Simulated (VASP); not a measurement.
# KSiH4 (P1) in VASP: further runs, part 2 of 2

VASP 6.6.1. The steps go on from the part before.

**4. Single point, PBE**

File INCAR:

```
SYSTEM = KSiH4
ALGO = Normal
EDIFF = 1E-6
ENCUT = 520
GGA = PE
ISIF = 2
ISMEAR = -1
LASPH = .TRUE.
LCHARG = .FALSE.
LREAL = .FALSE.
LWAVE = .FALSE.
NBANDS = 29
NELM = 100
PREC = Accurate
SIGMA = 0.1
```

File KPOINTS:

```
k-points
0
G
  3 3 2
  0 0 0
```

File POSCAR:

```
KSiH4
1.0
    4.9611890000     -0.0023720000     -0.0161380000
   -0.0023720000      4.8565010000     -0.0317280000
   -0.0226400000     -0.0445120000      6.9279450000
K H Si
2 8 2
Direct
    0.7503545254      0.2425855303      0.2504949123
    0.2456024752      0.7539140400      0.7556101726
    0.2224334748      0.4756204042      0.0954654108
    1.0428474747      0.2876807747      0.5934205610
    0.2363232398      1.0699429414      0.0941410381
    0.4933939495      0.2327556205      0.6139372154
    0.7316410166      0.5349693502      0.8790378287
    0.5430640011      0.7673170201      0.4211162764
    0.7163751348     -0.0815105879      0.8998136813
   -0.0458219858      0.7195039273      0.3963253094
    0.7680099102      0.2301991699      0.7562405451
    0.2431691480      0.7648974989      0.2550249651
```

Potentials or basis: VASP PAW PBE potentials, release 64 (K_sv, H, Si).

Run with:

```sh
cat potpaw_PBE.64/K_sv/POTCAR potpaw_PBE.64/H/POTCAR potpaw_PBE.64/Si/POTCAR > POTCAR
mpirun -np 1 vasp_std > vasp.out
```

OUTCAR:

```text
SYSTEM = KSiH4
   EDIFF = 1E-6
   ENCUT = 520
   GGA = PE
   ISIF = 2
   ISMEAR = -1
   LASPH = .TRUE.
   LREAL = .FALSE.
   NELM = 100
   PREC = Accurate

 ion  position               nearest neighbor table
   1  0.750  0.243  0.250-  12 3.37  12 3.42  11 3.43
   2  0.246  0.754  0.756-  11 3.31  12 3.46  12 3.47  11 3.47  11 3.47
   3  0.222  0.476  0.095-  12 1.78
   4  0.043  0.288  0.593-  11 1.80
   5  0.236  0.070  0.094-  12 1.87
   6  0.493  0.233  0.614-  11 1.68
   7  0.732  0.535  0.879-  11 1.71
   8  0.543  0.767  0.421-  12 1.87
   9  0.716  0.918  0.900-  11 1.84
  10  0.954  0.720  0.396-  12 1.76
  11  0.768  0.230  0.756-   6 1.68   7 1.71   4 1.80   9 1.84   2 3.31   1 3.43   2 3.47   2 3.47

  12  0.243  0.765  0.255-  10 1.76   3 1.78   5 1.87   8 1.87   1 3.37   1 3.42   2 3.46   2 3.47

  LATTYP: Found a triclinic cell.
 ALAT       =     9.7888162664
 B/A-ratio  =     0.5068248989
 C/A-ratio  =     0.4961381527
 COS(alpha) =     0.0009452521
 COS(beta)  =     0.4874475856
 COS(gamma) =     0.5119066932

  Lattice vectors:

 A1 = (   4.9862010000,  -4.8143610000,  -6.9123550000)
 A2 = (   4.9611890000,  -0.0023720000,  -0.0161380000)
 A3 = (   0.0023720000,  -4.8565010000,   0.0317280000)

Analysis of symmetry for initial positions (statically):
=====================================================================
 Subroutine PRICEL returns:
 Original cell was already a primitive cell.

 Routine SETGRP: Setting up the symmetry group for a
 triclinic supercell.

 Subroutine GETGRP returns: Found  1 space group operations
 (whereof  1 operations were pure point group operations)
 out of a pool of  2 trial point group operations.

The static configuration has the point symmetry C_1 .

Analysis of symmetry for dynamics (positions and initial velocities):
=====================================================================
 Subroutine PRICEL returns:
 Original cell was already a primitive cell.

 Routine SETGRP: Setting up the symmetry group for a
 triclinic supercell.

 Subroutine GETGRP returns: Found  1 space group operations
 (whereof  1 operations were pure point group operations)
 out of a pool of  2 trial point group operations.

The dynamic configuration has the point symmetry C_1 .

 Subroutine INISYM returns: Found  1 space group operations
 (whereof  1 operations are pure point group operations),
 and found     1 'primitive' translations

----------------------------------------------------------------------------------------

                                     Primitive cell

  volume of cell :     166.9132

  direct lattice vectors                    reciprocal lattice vectors
     4.961189000 -0.002372000 -0.016138000     0.201566779  0.000102756  0.000659365
    -0.002372000  4.856501000 -0.031728000     0.000102757  0.205918259  0.001323359
    -0.022640000 -0.044512000  6.927945000     0.000470002  0.000943286  0.144350544

  length of vectors
     4.961215814  4.856605219  6.928124985     0.201567883  0.205922537  0.144354391

  position of ions in fractional coordinates (direct lattice)
     0.750354525  0.242585530  0.250494912
[... 65 lines left out ...]
   k-points           NKPTS =     10   k-points in BZ     NKDIM =     10   number of bands    NBANDS=     29
   number of dos      NEDOS =    301   number of ions     NIONS =     12
   total plane-waves  NPLWV =  77760
   dimension x,y,z NGX =    40 NGY =   36 NGZ =   54
   dimension x,y,z NGXF=    80 NGYF=   72 NGZF=  108
   ions per type =               2   8   2
   NGX,Y,Z   is equivalent  to a cutoff of  13.40, 12.32, 12.96 a.u.
   NGXF,Y,Z  is equivalent  to a cutoff of  26.81, 24.65, 25.92 a.u.
 SYSTEM =  KSiH4
   PREC   = accura    normal or accurate (medium, high low for compatibility)
   ISTART =      0    job   : 0-new  1-cont  2-samecut
   ICHARG =      2    charge: 1-file 2-atom 10-const
   ISPIN  =      1    spin polarized calculation?
   LNONCOLLINEAR =      F non collinear calculations
   LSORBIT =      F    spin-orbit coupling
   LASPH  =      T    aspherical Exc in radial PAW
   ENCUT  =  520.0 eV  38.22 Ry    6.18 a.u.   9.22  9.03 12.88*2*pi/ulx,y,z
   NELM   =    100;   NELMIN=  2; NELMDL= -5     # of ELM steps
   EDIFF  = 0.1E-05   stopping-criterion for ELM
   LREAL  =      F    real-space projection
   EDIFFG = 0.1E-04   stopping-criterion for IOM
   NSW    =      0    number of steps for IOM
   IBRION =     -1    ionic relax: 0-MD 1-quasi-New 2-CG
   NFREE  =      0    steps in history (QN), initial steepest desc. (CG)
   ISIF   =      2    stress and relaxation
   ISYM   =      2    0-nonsym 1-usesym 2-fastsym
   POTIM  = 0.5000    time-step for ionic-motion
   TEBEG  =    0.0;   TEEND  =   0.0 temperature during run
   PSTRESS=    0.0 pullay stress
   NELECT =      34.0000    total number of electrons
   NUPDOWN=      -1.0000    fix difference up-down
   EMIN   =  10.00;   EMAX   =-10.00  energy-range for DOS
   EFERMI =   0.00;   METHOD = LEGACY
   ISMEAR =    -1;   SIGMA  =   0.10  broadening in eV -4-tet -1-fermi 0-gaus
   EFERMI_NEDOS =   21; number of points for ismear=-14 and -15
   IALGO  =     38    algorithm
   IMIX   =      4    mixing-type and parameters
     AMIX     =   0.40;   BMIX     =  1.00
     AMIX_MAG =   1.60;   BMIX_MAG =  1.00
  volume/ion in A,a.u.               =      13.91        93.87
  Fermi-wavevector in a.u.,A,eV,Ry     =   0.963247  1.820272 12.624089  0.927844
  Thomas-Fermi vector in A             =   2.092776
   LORBIT       =      0    0 simple, 1 ext, 2 COOP (PROOUT), +10 PAW based schemes
   GGA     = PE    functional components
   LHFCALC =     F    Hartree Fock is set to
   AEXX    =    0.0000 exact exchange contribution
   IVDW    =     0    specifies the selected vdW correction
   LEPSILON=     F    determine dielectric tensor
   LRPA    =     F    only Hartree local field effects (RPA)
 non-spin polarized calculation
  energy-cutoff  :      520.00
  volume of cell :      166.91
 maximum number of plane-waves:      4512
 NGX is ok and might be reduce to    40
   NGX = 19   NGY = 19   NGZ = 25

 number of electron      33.9999998 magnetization

 Free energy of the ion-electron system (eV)
  ---------------------------------------------------
  ext. energy  EPLUGINS =         0.00000000
  ---------------------------------------------------
  free energy    TOTEN  =       -37.37839329 eV

  energy without entropy =      -37.31370749  energy(sigma->0) =      -37.34605039

 E-fermi :   2.3015     XC(G=0):  -8.0208

 val. band max:        2.2999248779   @ k =   0.0000   0.0000   0.0000
 cond. band min:       2.3598964518   @ k =   0.3333   0.3333   0.0000
 fundamental gap:      0.0599715740
 Fermi energy:         2.3014911474

 k-point     1 :       0.0000    0.0000    0.0000
  band No.  band energies     occupation
      1     -29.1694      2.00000
      2     -29.0879      2.00000
      3     -12.7369      2.00000
      4     -12.7008      2.00000
      5     -12.6955      2.00000
      6     -12.6295      2.00000
[... 309 lines left out ...]
     28       7.5447      0.00000
     29       7.9422      0.00000

------------------------ aborting loop because EDIFF is reached ----------------------------------------

  FORCE on cell =-STRESS in cart. coord.  units (eV):
  Direction    XX          YY          ZZ          XY          YZ          ZX
  --------------------------------------------------------------------------------------
  -------------------------------------------------------------------------------------
  Total       -5.6849241     -5.6916553     -6.5138013     -0.7766129      0.2501454     -0.1343466
  in kB      -54.5688149    -54.6334274    -62.5250953     -7.4546019      2.4011113     -1.2895753
  external PRESSURE =     -57.2424458 kB  Pullay stress =       0.0000000 kB

 VOLUME and BASIS-vectors are now :
 -----------------------------------------------------------------------------
  energy-cutoff  :      520.00
  volume of cell :      166.91
      direct lattice vectors                 reciprocal lattice vectors
     4.961189000 -0.002372000 -0.016138000     0.201566779  0.000102756  0.000659365
    -0.002372000  4.856501000 -0.031728000     0.000102757  0.205918259  0.001323359
    -0.022640000 -0.044512000  6.927945000     0.000470002  0.000943286  0.144350544

 POSITION                                       TOTAL-FORCE (eV/Angst)
 -----------------------------------------------------------------------------------
      3.71640      1.16519      1.71561        -0.103718      0.053549     -0.026297
      1.19958      3.62717      5.20694        -0.014557     -0.060023     -0.055570
      1.10024      2.30507      0.64270         0.183725      1.003350      1.024599
      0.19846      1.37061      4.10137        -1.120058     -0.327124      0.697525
      1.17015      0.33493      0.64617        -0.152624     -1.037568      0.703122
      2.43337      1.10188      4.23798         1.114949      0.070401      0.792942
      3.60864      2.55722      6.06114         0.065467     -0.996312     -0.557736
      2.68289      3.70644      2.88436        -0.961588     -0.216130     -0.957116
      3.53152      4.41889      6.19316         0.128433      0.910796     -0.537463
      4.72318      3.47437      2.70749         1.037275      0.399745     -0.747153
      3.79258      1.08248      5.21950        -0.139687      0.292923     -0.271774
      1.19882      3.70280      1.73861        -0.037617     -0.093604     -0.065080
 -----------------------------------------------------------------------------------
    total drift:                                0.000101     -0.000210      0.000019

  FREE ENERGIE OF THE ION-ELECTRON SYSTEM (eV)
  ---------------------------------------------------
  free  energy   TOTEN  =       -37.3783932855 eV

  energy  without entropy=      -37.3137074876  energy(sigma->0) =      -37.34605039
```

Run time: 37 s. Hardware: 1 thread of AMD EPYC 9R14 (Zen 4), shared host; peak memory 0.24 GiB.

Results:

```
Free energy            : -37.3784 eV
Pressure               : -5.7 GPa
Largest force          : 1.446 eV/Å
Band gap on the k mesh : none (metal or under the smearing width)
```

Forces in eV/Å, atoms in the order of the input:
```
K   -0.104  0.054 -0.026
K   -0.015 -0.060 -0.056
H    0.184  1.003  1.025
H   -1.120 -0.327  0.698
H   -0.153 -1.038  0.703
H    1.115  0.070  0.793
H    0.065 -0.996 -0.558
H   -0.962 -0.216 -0.957
H    0.128  0.911 -0.537
H    1.037  0.400 -0.747
Si  -0.140  0.293 -0.272
Si  -0.038 -0.094 -0.065
```

Caveat: the k mesh is coarse (spacing up to 0.45 Å⁻¹), so the values aren't converged; forces of over 1 eV/Å show positions far from the minimum, so gaps and moduli don't describe the material at rest.

**5. Molecular dynamics, PBE**

File INCAR:

```
PREC = Accurate
ENCUT = 520
EDIFF = 1E-5
ISMEAR = -1
SIGMA = 0.1
LREAL = F
LASPH = T
NELM = 100
ALGO = Normal
ISIF = 2
LWAVE = F
LCHARG = F
GGA = PE
IBRION = 0
NSW = 20
POTIM = 0.25
TEBEG = 600.0
TEEND = 600.0
ISYM = 0
NELMIN = 4
RANDOM_SEED = 219421 0 0
MDALGO = 1
ANDERSEN_PROB = 0.0
```

File KPOINTS:

```
regular mesh
0
Gamma
  3 3 2
```

File POSCAR:

```
KSiH4
1.0
    4.9611890000     -0.0023720000     -0.0161380000
   -0.0023720000      4.8565010000     -0.0317280000
   -0.0226400000     -0.0445120000      6.9279450000
K H Si
2 8 2
Direct
    0.7438730000      0.2433540000      0.2522910000
    0.2445590000      0.7553250000      0.7565950000
    0.2390340000      0.5464540000      0.1538560000
    0.9790090000      0.2478990000      0.6533880000
    0.2557310000      0.9441060000      0.1393390000
    0.5565630000      0.2498610000      0.6371290000
    0.7412540000      0.4601390000      0.8465120000
    0.4459120000      0.7560660000      0.3538780000
    0.7450960000      0.0298580000      0.8462610000
    0.0371110000      0.7441600000      0.3534260000
    0.7718770000      0.2340480000      0.7579720000
    0.2476440000      0.7590100000      0.2497620000
```

Potentials or basis: VASP PAW PBE potentials, release 64 (K_sv, H, Si).

Run with:

```sh
cat potpaw_PBE.64/K_sv/POTCAR potpaw_PBE.64/H/POTCAR potpaw_PBE.64/Si/POTCAR > POTCAR
mpirun -np 1 vasp_std > vasp.out
```

OUTCAR:

```text
PREC = Accurate
   ENCUT = 520
   EDIFF = 1E-5
   ISMEAR = -1
   LREAL = F
   LASPH = T
   NELM = 100
   ISIF = 2
   GGA = PE
   IBRION = 0
   NSW = 20
   POTIM = 0.25
   TEBEG = 600.0
   ISYM = 0
   NELMIN = 4

 ion  position               nearest neighbor table
   1  0.744  0.243  0.252-  12 3.40  11 3.43  12 3.43
   2  0.245  0.755  0.757-  11 3.30  12 3.42  11 3.45
   3  0.239  0.546  0.154-  12 1.22
   4  0.979  0.248  0.653-  11 1.26
   5  0.256  0.944  0.139-  12 1.19
   6  0.557  0.250  0.637-  11 1.36
   7  0.741  0.460  0.847-  11 1.26
   8  0.446  0.756  0.354-  12 1.22
   9  0.745  0.030  0.846-  11 1.18
  10  0.037  0.744  0.353-  12 1.27
  11  0.772  0.234  0.758-   9 1.18   7 1.26   4 1.26   6 1.36   2 3.30   1 3.43   2 3.45
  12  0.248  0.759  0.250-   5 1.19   8 1.22   3 1.22  10 1.27   1 3.40   2 3.42   1 3.43

IMPORTANT INFORMATION: All symmetrisations will be switched off!
NOSYMM: (Re-)initialisation of all symmetry stuff for point group C_1.

----------------------------------------------------------------------------------------

                                     Primitive cell

  volume of cell :     166.9132

[... 151 lines left out ...]
  Total       23.5513113     32.3877489     27.7614418      1.1577259     -4.0109328     -1.4165096
  in kB      226.0658423    310.8856078    266.4783134     11.1128535    -38.5003998    -13.5968839
  external PRESSURE =     267.8099212 kB  Pullay stress =       0.0000000 kB
[... 145 lines left out ...]
  ENERGY OF THE ELECTRON-ION-THERMOSTAT SYSTEM (eV)
  ---------------------------------------------------
% ion-electron   TOTEN  =       -32.267613  see above
  kinetic energy EKIN   =         2.251076
  kin. lattice  EKIN_LAT=         0.000000  (temperature 1583.18 K)
  nose potential ES     =         0.000000
  nose kinetic   EPS    =         0.000000
  ---------------------------------------------------
  total energy   ETOTAL =       -30.016537 eV

[... ionic steps 4 to 17 ...]

--------------------------------------- Ionic step       18  -------------------------------------------

 number of electron      34.0000001 magnetization

------------------------ aborting loop because EDIFF is reached ----------------------------------------
[... 107 lines left out ...]
--------------------------------------- Ionic step       20  -------------------------------------------

 number of electron      34.0000003 magnetization

 Free energy of the ion-electron system (eV)
  ---------------------------------------------------
  ext. energy  EPLUGINS =         0.00000000
  ---------------------------------------------------
  free energy    TOTEN  =       -37.29301999 eV

  energy without entropy =      -37.21976226  energy(sigma->0) =      -37.25639113

 E-fermi :   2.3743     XC(G=0):  -8.0198

 val. band max:        2.1718003534   @ k =   0.0000   0.3333   0.0000
 cond. band min:       2.4014292007   @ k =   0.3333   0.0000   0.0000
 fundamental gap:      0.2296288473
 Fermi energy:         2.3743465509

 k-point     1 :       0.0000    0.0000    0.0000
  band No.  band energies     occupation
      1     -29.2066      2.00000
      2     -29.0479      2.00000
      3     -12.7557      2.00000
      4     -12.7445      2.00000
      5     -12.7366      2.00000
      6     -12.6078      2.00000
[... 304 lines left out ...]
  ENERGY OF THE ELECTRON-ION-THERMOSTAT SYSTEM (eV)
  ---------------------------------------------------
% ion-electron   TOTEN  =       -37.293020  see above
  kinetic energy EKIN   =         7.273587
  kin. lattice  EKIN_LAT=         0.000000  (temperature 5115.51 K)
  nose potential ES     =         0.000000
  nose kinetic   EPS    =         0.000000
  ---------------------------------------------------
  total energy   ETOTAL =       -30.019433 eV
```

OSZICAR:

```text
N       E                     dE             d eps       ncg     rms          rms(c)
DAV:   1     0.184640134359E+03    0.18464E+03   -0.14878E+04   480   0.121E+03
DAV:   2    -0.221387694033E+02   -0.20678E+03   -0.20213E+03   640   0.292E+02
DAV:   3    -0.363868232256E+02   -0.14248E+02   -0.14126E+02   800   0.640E+01
[... 120 lines left out ...]
       N       E                     dE             d eps       ncg     rms          rms(c)
DAV:   1    -0.372926105660E+02    0.31990E+00   -0.73364E-02   504   0.116E+00    0.379E-02
DAV:   2    -0.372930155680E+02   -0.40500E-03   -0.41037E-03   568   0.421E-01    0.204E-02
DAV:   3    -0.372930191798E+02   -0.36118E-05   -0.38089E-05   600   0.235E-02    0.150E-02
DAV:   4    -0.372930199921E+02   -0.81221E-06   -0.32361E-06   424   0.101E-02
     20 T=  5116. E= -.30019433E+02 F= -.37293020E+02 E0= -.37256391E+02  EK= 0.72736E+01 SP= 0.00E+00 SK= 0.00E+00
```

CONTCAR:

```text
KSiH4
   1.00000000000000
     4.9611890000000001   -0.0023720000000000   -0.0161380000000000
    -0.0023720000000000    4.8565009999999997   -0.0317280000000000
    -0.0226400000000000   -0.0445120000000000    6.9279450000000002
  K               H               Si
     2     8     2
Direct
     0.7440985409379490    0.2368108954782563    0.2522129989281709
     0.2471076032662470    0.7543563787143357    0.7580242062043464
[... 24 lines left out ...]
           1
  0.250000000000000
  0.10000000E+01  0.00000000E+00  0.00000000E+00  0.00000000E+00
  0.74411282E+00  0.23647223E+00  0.25220838E+00
  0.24724516E+00  0.75430239E+00  0.75809856E+00
  0.24637896E+00  0.43547049E+00  0.10087927E+00
  0.51550311E-01  0.21677971E+00  0.60133034E+00
  0.28417654E+00  0.83945322E-01  0.10279185E+00
  0.52260508E+00  0.22652505E+00  0.59030456E+00
[... 28 lines left out ...]
  0.00000000E+00  0.00000000E+00  0.00000000E+00
  0.00000000E+00  0.00000000E+00  0.00000000E+00
```

Run time: 3.7 min. Hardware: 1 thread of AMD EPYC 9R14 (Zen 4), shared host; peak memory 0.29 GiB.

The path:
```csv
step,potential energy change (eV),largest force (eV/Å),pressure (GPa),volume (Å³),temperature (K)
1,0.0000,11.4650,26.78,166.91,684
2,-0.4992,11.1741,25.78,166.91,1032
3,-1.2885,10.4821,24.15,166.91,1583
4,-2.2774,9.4687,21.99,166.91,2274
5,-3.3627,8.2358,19.45,166.91,3034
6,-4.4458,6.8946,16.69,166.91,3792
7,-5.4460,5.5446,13.84,166.91,4494
8,-6.3065,4.2635,11.02,166.91,5098
9,-6.9949,3.1028,8.34,166.91,5582
10,-7.5003,2.0906,5.85,166.91,5938
11,-7.8282,1.3739,3.62,166.91,6170
12,-7.9948,0.8293,1.65,166.91,6289
13,-8.0232,0.6922,-0.02,166.91,6311
14,-7.9389,0.9913,-1.42,166.91,6253
15,-7.7678,1.2183,-2.56,166.91,6134
16,-7.5333,1.3845,-3.50,166.91,5970
17,-7.2552,1.5034,-4.25,166.91,5776
18,-6.9507,1.5863,-4.82,166.91,5562
19,-6.6334,1.6427,-5.23,166.91,5340
20,-6.3139,1.6821,-5.52,166.91,5116
```

Caveat: the k mesh is coarse (spacing up to 0.45 Å⁻¹), so the values aren't converged.
